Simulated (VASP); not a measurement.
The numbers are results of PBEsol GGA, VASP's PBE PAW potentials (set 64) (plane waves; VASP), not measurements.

VASP ran on this input.

### INCAR
```
! general
SYSTEM =NiH
PREC   =Accurate
ENCUT  =530   ! plane-wave cut-off (eV)
LREAL  =.FALSE.   ! projection in real space or not
LASPH  =.TRUE.

! electronic loop
EDIFF  =1E-7
NELM   =100   ! most electronic steps
ALGO   =Normal   ! blocked Davidson
LMAXMIX=4

! smearing
ISMEAR =1   ! Methfessel-Paxton
SIGMA  =0.1   ! width (eV)

! functional
GGA    =PS

! ions
IBRION =6   ! finite differences
NSW    =1
ISIF   =3
POTIM  =0.015
NFREE  =2

! output
LWAVE  =.FALSE.
LCHARG =.FALSE.
```

KPOINTS:
```
Automatic mesh
0
Gamma
15 15 15
0 0 0
```

**POSCAR**
```
NiH
1
    0.0000000000     1.8326282343     1.8326282343
    1.8326282343     0.0000000000     1.8326282343
    1.8326282343     1.8326282343     0.0000000000
Ni H
1 1
Direct
  0.0000000000   0.0000000000   0.0000000000
  0.5000000000   0.5000000000   0.5000000000
```

POTCAR, in this order: Ni H (PBE.64 set). Program: vasp_std.

What VASP printed:

OUTCAR:
```
 ion  position               nearest neighbor table
   1  0.000  0.000  0.000-   2 1.83   2 1.83   2 1.83   2 1.83   2 1.83   2 1.83
   2  0.500  0.500  0.500-   1 1.83   1 1.83   1 1.83   1 1.83   1 1.83   1 1.83
  LATTYP: Found a face centered cubic cell.
 ALAT       =     3.6652564686
 Subroutine PRICEL returns:
 Original cell was already a primitive cell.
 Subroutine GETGRP returns: Found 48 space group operations
The static configuration has the point symmetry O_h .
The dynamic configuration has the point symmetry O_h .
 Subroutine INISYM returns: Found 48 space group operations
 Subroutine IBZKPT returns following result:
 Found    120 irreducible k-points:

 Following reciprocal coordinates:
            Coordinates               Weight
  0.000000  0.000000  0.000000      1.000000
  0.066667  0.000000  0.000000      8.000000
  0.133333  0.000000  0.000000      8.000000
  0.200000  0.000000  0.000000      8.000000
  0.266667  0.000000  0.000000      8.000000
  0.333333  0.000000  0.000000      8.000000
  0.400000  0.000000  0.000000      8.000000
  0.466667  0.000000  0.000000      8.000000
  0.066667  0.066667  0.000000      6.000000
...
```

### OUTCAR
```


   1 f  =   18.709020 THz   117.552241 2PiTHz  624.065739 cm-1    77.374255 meV

   2 f  =   18.709020 THz   117.552241 2PiTHz  624.065739 cm-1    77.374255 meV

   3 f  =   18.709020 THz   117.552241 2PiTHz  624.065739 cm-1    77.374255 meV

   4 f/i=    0.011043 THz     0.069386 2PiTHz    0.368357 cm-1     0.045670 meV

   5 f/i=    0.011043 THz     0.069386 2PiTHz    0.368357 cm-1     0.045670 meV

   6 f/i=    0.011043 THz     0.069386 2PiTHz    0.368357 cm-1     0.045670 meV

 ELASTIC MODULI CONTR FROM IONIC RELAXATION (kBar)
 Direction    XX          YY          ZZ          XY          YZ          ZX
 --------------------------------------------------------------------------------
 XX           0.0000      0.0000      0.0000      0.0000      0.0000      0.0000
 YY           0.0000      0.0000      0.0000      0.0000      0.0000      0.0000
 ZZ           0.0000      0.0000      0.0000      0.0000      0.0000      0.0000
 XY           0.0000      0.0000      0.0000      0.0000      0.0000      0.0000
 YZ           0.0000      0.0000      0.0000      0.0000      0.0000      0.0000
 ZX           0.0000      0.0000      0.0000      0.0000      0.0000      0.0000
 --------------------------------------------------------------------------------

 TOTAL ELASTIC MODULI (kBar)
 Direction    XX          YY          ZZ          XY          YZ          ZX
 --------------------------------------------------------------------------------
 XX        3070.5523   1865.0539   1865.0539      0.0000     -0.0000      0.0000
 YY        1865.0539   3070.5523   1865.0539     -0.0000      0.0000     -0.0000
 ZZ        1865.0539   1865.0539   3070.5523      0.0000     -0.0000      0.0000
 XY           0.0000     -0.0000      0.0000    837.0798      0.0000      0.0000
 YZ          -0.0000      0.0000     -0.0000      0.0000    837.0798      0.0000
 ZX           0.0000     -0.0000      0.0000      0.0000      0.0000    837.0798
 --------------------------------------------------------------------------------
```
(Selected blocks of OUTCAR.)

Finite-difference elastic constants of metals are sensitive to mesh and smearing; shear constants can be off by tens of GPa.

The structure comes from a computed database's NiH entry (Fm-3m); how it stands against other phases isn't given here. It was relaxed first. The run is not spin-polarised, so no magnetic state was tried. The electron count is odd and the run is not spin-polarised, which forces a metal.
